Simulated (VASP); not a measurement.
RaSbPt:

```
Ra Pt Sb
1.0
     4.59674    0.00000    0.00000
    -2.29837    3.98089    0.00000
     0.00000    0.00000    5.25199
Ra Pt Sb
1 1 1
Direct
  0.00000 0.00000 0.00000
  0.33333 0.66667 0.50000
  0.66667 0.33333 0.50000
```

The cell was built by a generator and needn't be a form met in nature.

```yaml
Program: VASP 6.6.1
Task: relaxation of shape and atoms at fixed volume
Functional: PBE
Potentials_or_basis: VASP PAW PBE potentials, release 64 (Ra_sv, Pt, Sb)
Cutoff: 600 eV
k_mesh: 8 × 8 × 6
Occupations: gaussian, width 0.05 eV
Spin: no spin polarisation
```

At the start: pressure -0.0 GPa; volume 32.04 Å³/atom.

**Question.** Where does the relaxation end?

**Answer.** Over 4 steps the energy falls by 2.3 meV/atom; space group P-6m2 (No. 187, to 0.05 Å).

The path:
| step | energy change (eV) | largest force (eV/Å) | pressure (GPa) | volume (Å³) |
| --- | --- | --- | --- | --- |
| 1 | 0.0000 | 0.0000 | -0.04 | 96.11 |
| 2 | -0.0060 | 0.0000 | -0.29 | 96.11 |
| 3 | -0.0068 | 0.0000 | -0.39 | 96.11 |
| 4 | -0.0069 | 0.0000 | -0.39 | 96.11 |

Final structure:
```
CELL_PARAMETERS angstrom
4.63190 0.00000 0.00000
-2.31595 4.01134 0.00000
0.00000 0.00000 5.17256
ATOMIC_POSITIONS crystal
Ra 0.00000 0.00000 0.00000
Pt 0.33333 0.66667 0.50000
Sb 0.66667 0.33333 0.50000
```

Timing: the PBE cell relaxation behind this (3 atoms in its input) took 3.1 min of wall time on one MPI rank of Intel Xeon Platinum 8375C (Ice Lake). The command was `mpirun -np 1 vasp_std > vasp.out`. The host was shared with other jobs, which can slow a run.
